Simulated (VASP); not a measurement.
Here is the system:

```
Be2C
1.0
    0.03247     2.16453     2.16453
    2.16453     0.03247     2.16453
    2.19699     2.19699     0.00000
Be C
2 1
Direct
  0.25000   0.25000   0.25000
  0.75000   0.75000   0.75000
  0.00000   0.00000   0.00000
```

Computed with PBE GGA, VASP's PBE PAW potentials (set 64) (plane waves; VASP). Run with 600 eV cut-off, 8×8×8 Γ-centred mesh, Gaussian smearing of 0.050 eV, potentials Be C.

**Question.** Predict the energy per atom (σ→0).

**Answer.** 
```yaml
energy per atom (σ→0): -5.815 eV/atom
```

Only differences to runs with the same potentials and settings are physical.

The compound is Be2C in the antifluorite structure. This cell was strained or had an atom moved on purpose.
